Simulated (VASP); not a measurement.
Input:

```yaml
crystal:
  lattice:
    - [11.70302, 0.00000, 0.00000]
    - [-5.85151, 10.13511, 0.00000]
    - [0.00000, 0.00000, 12.85425]
  atoms:
    - { symbol: Ga, position: [0.22222, 0.11111, 0.25020] }
    - { symbol: Ga, position: [0.11111, 0.22222, 0.00020] }
    - { symbol: Ga, position: [0.22222, 0.11111, 0.75020] }
    - { symbol: Ga, position: [0.11111, 0.22222, 0.50020] }
    - { symbol: Ga, position: [0.22222, 0.44444, 0.25020] }
    - { symbol: Ga, position: [0.11111, 0.55556, 0.00020] }
    - { symbol: Ga, position: [0.22222, 0.44444, 0.75020] }
    - { symbol: Ga, position: [0.11111, 0.55556, 0.50020] }
    - { symbol: Ga, position: [0.22222, 0.77778, 0.25020] }
    - { symbol: Ga, position: [0.11111, 0.88889, 0.00020] }
    - { symbol: Ga, position: [0.22222, 0.77778, 0.75020] }
    - { symbol: Ga, position: [0.11111, 0.88889, 0.50020] }
    - { symbol: Ga, position: [0.55556, 0.11111, 0.25020] }
    - { symbol: Ga, position: [0.44444, 0.22222, 0.00020] }
    - { symbol: Ga, position: [0.55556, 0.11111, 0.75020] }
    - { symbol: Ga, position: [0.44444, 0.22222, 0.50020] }
    - { symbol: Ga, position: [0.55556, 0.44444, 0.25020] }
    - { symbol: Ga, position: [0.44444, 0.55556, 0.00020] }
    - { symbol: Ga, position: [0.55556, 0.44444, 0.75020] }
    - { symbol: Ga, position: [0.44444, 0.55556, 0.50020] }
    - { symbol: Ga, position: [0.55556, 0.77778, 0.25020] }
    - { symbol: Ga, position: [0.44444, 0.88889, 0.00020] }
    - { symbol: Ga, position: [0.55556, 0.77778, 0.75020] }
    - { symbol: Ga, position: [0.44444, 0.88889, 0.50020] }
    - { symbol: Ga, position: [0.88889, 0.11111, 0.25020] }
    - { symbol: Ga, position: [0.77778, 0.22222, 0.00020] }
    - { symbol: Ga, position: [0.88889, 0.11111, 0.75020] }
    - { symbol: Ga, position: [0.77778, 0.22222, 0.50020] }
    - { symbol: Ga, position: [0.88889, 0.44444, 0.25020] }
    - { symbol: Ga, position: [0.77778, 0.55556, 0.00020] }
    - { symbol: Ga, position: [0.88889, 0.44444, 0.75020] }
    - { symbol: Ga, position: [0.77778, 0.55556, 0.50020] }
    - { symbol: Ga, position: [0.88889, 0.77778, 0.25020] }
    - { symbol: Ga, position: [0.77778, 0.88889, 0.00020] }
    - { symbol: Ga, position: [0.88889, 0.77778, 0.75020] }
    - { symbol: Ga, position: [0.77778, 0.88889, 0.50020] }
    - { symbol: P, position: [0.22222, 0.11111, 0.43680] }
    - { symbol: P, position: [0.11111, 0.22222, 0.18680] }
    - { symbol: P, position: [0.22222, 0.11111, 0.93680] }
    - { symbol: P, position: [0.11111, 0.22222, 0.68680] }
    - { symbol: P, position: [0.22222, 0.44444, 0.43680] }
    - { symbol: P, position: [0.11111, 0.55556, 0.18680] }
    - { symbol: P, position: [0.22222, 0.44444, 0.93680] }
    - { symbol: P, position: [0.11111, 0.55556, 0.68680] }
    - { symbol: P, position: [0.22222, 0.77778, 0.43680] }
    - { symbol: P, position: [0.11111, 0.88889, 0.18680] }
    - { symbol: P, position: [0.22222, 0.77778, 0.93680] }
    - { symbol: P, position: [0.11111, 0.88889, 0.68680] }
    - { symbol: P, position: [0.55556, 0.11111, 0.43680] }
    - { symbol: P, position: [0.44444, 0.22222, 0.18680] }
    - { symbol: P, position: [0.55556, 0.11111, 0.93680] }
    - { symbol: P, position: [0.44444, 0.22222, 0.68680] }
    - { symbol: P, position: [0.55556, 0.44444, 0.43680] }
    - { symbol: P, position: [0.44444, 0.55556, 0.18680] }
    - { symbol: P, position: [0.55556, 0.44444, 0.93680] }
    - { symbol: P, position: [0.44444, 0.55556, 0.68680] }
    - { symbol: P, position: [0.55556, 0.77778, 0.43680] }
    - { symbol: P, position: [0.44444, 0.88889, 0.18680] }
    - { symbol: P, position: [0.55556, 0.77778, 0.93680] }
    - { symbol: P, position: [0.44444, 0.88889, 0.68680] }
    - { symbol: P, position: [0.88889, 0.11111, 0.43680] }
    - { symbol: P, position: [0.77778, 0.22222, 0.18680] }
    - { symbol: P, position: [0.88889, 0.11111, 0.93680] }
    - { symbol: P, position: [0.77778, 0.22222, 0.68680] }
    - { symbol: P, position: [0.88889, 0.44444, 0.43680] }
    - { symbol: P, position: [0.77778, 0.55556, 0.18680] }
    - { symbol: P, position: [0.88889, 0.44444, 0.93680] }
    - { symbol: P, position: [0.77778, 0.55556, 0.68680] }
    - { symbol: P, position: [0.88889, 0.77778, 0.43680] }
    - { symbol: P, position: [0.77778, 0.88889, 0.18680] }
    - { symbol: P, position: [0.88889, 0.77778, 0.93680] }
    - { symbol: P, position: [0.77778, 0.88889, 0.68680] }
```

Method: PBE GGA, VASP's PBE PAW potentials (set 64) (plane waves; VASP). Run with PREC = Normal, LREAL = Auto, 400 eV cut-off, 1×1×1 Γ-centred mesh, Gaussian smearing of 0.050 eV, potentials Ga P.

The supercell is sampled at Γ alone, which is coarse: total energies, pressure and levels can be off, energies of defects by several tenths of an eV.

Q: Estimate the energy per atom (σ→0).

A: 
* **energy per atom (σ→0)**: -4.424 eV/atom

Only differences to runs with the same potentials and settings are physical.

The cell is a supercell, built from a database entry that may be metastable or hypothetical.
